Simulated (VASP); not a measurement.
OSZICAR of a VASP run on WS2:

**OSZICAR**
```
       N       E                     dE             d eps       ncg     rms          rms(c)
DAV:   1     0.160238477039E+03    0.16024E+03   -0.11610E+04   294   0.110E+03
DAV:   2    -0.134177360414E+02   -0.17366E+03   -0.17154E+03   324   0.269E+02
DAV:   3    -0.248875030843E+02   -0.11470E+02   -0.11443E+02   338   0.689E+01
DAV:   4    -0.250774203669E+02   -0.18992E+00   -0.18961E+00   330   0.976E+00
DAV:   5    -0.250820988566E+02   -0.46785E-02   -0.46776E-02   322   0.152E+00    0.261E+01
DAV:   6    -0.238650126884E+02    0.12171E+01   -0.80362E+00   276   0.203E+01    0.111E+01
DAV:   7    -0.237467817533E+02    0.11823E+00   -0.22093E+00   264   0.851E+00    0.483E+00
DAV:   8    -0.236736408159E+02    0.73141E-01   -0.41904E-01   278   0.464E+00    0.110E+00
DAV:   9    -0.236728023422E+02    0.83847E-03   -0.19501E-02   306   0.986E-01    0.588E-01
DAV:  10    -0.236713080931E+02    0.14942E-02   -0.82984E-03   297   0.695E-01    0.567E-02
DAV:  11    -0.236711479356E+02    0.16016E-03   -0.66436E-04   297   0.196E-01    0.671E-02
DAV:  12    -0.236710939662E+02    0.53969E-04   -0.78226E-05   306   0.525E-02    0.273E-02
DAV:  13    -0.236710087193E+02    0.85247E-04   -0.19642E-04   293   0.610E-02    0.181E-02
DAV:  14    -0.236710422376E+02   -0.33518E-04   -0.48066E-05   300   0.349E-02    0.152E-02
DAV:  15    -0.236710809124E+02   -0.38675E-04   -0.28613E-05   269   0.264E-02    0.175E-02
DAV:  16    -0.236711228856E+02   -0.41973E-04   -0.76429E-06   282   0.108E-02    0.855E-03
DAV:  17    -0.236711516759E+02   -0.28790E-04   -0.34324E-06   241   0.816E-03    0.581E-03
DAV:  18    -0.236711912725E+02   -0.39597E-04   -0.29377E-06   200   0.529E-03    0.327E-03
DAV:  19    -0.236712021568E+02   -0.10884E-04   -0.95939E-07   233   0.305E-03    0.162E-03
DAV:  20    -0.236712052562E+02   -0.30994E-05   -0.18864E-07   199   0.129E-03    0.135E-03
DAV:  21    -0.236712063262E+02   -0.10700E-05   -0.67968E-08   173   0.829E-04    0.689E-04
DAV:  22    -0.236712063949E+02   -0.68673E-07   -0.30179E-09   122   0.313E-04
   1 F= -.23671206E+02 E0= -.23671206E+02  d E =-.220777E-11
```

Which electronic solver shows in the log?

It is blocked Davidson (ALGO = Normal, or the opening steps of other solvers). The INCAR had ALGO = Normal.

Can the final energy be trusted as converged?

The electronic loop converged, which doesn't test the cutoff or k-mesh. It stopped with EDIFF = 1E-6, NELM = 100 (PBE GGA, plane waves, VASP's PBE PAW potentials (set 64)). The cell holds a wide vacuum, so values per volume refer to the whole cell.

The cell is a single 1H layer of WS2 (P-6m2) with vacuum.
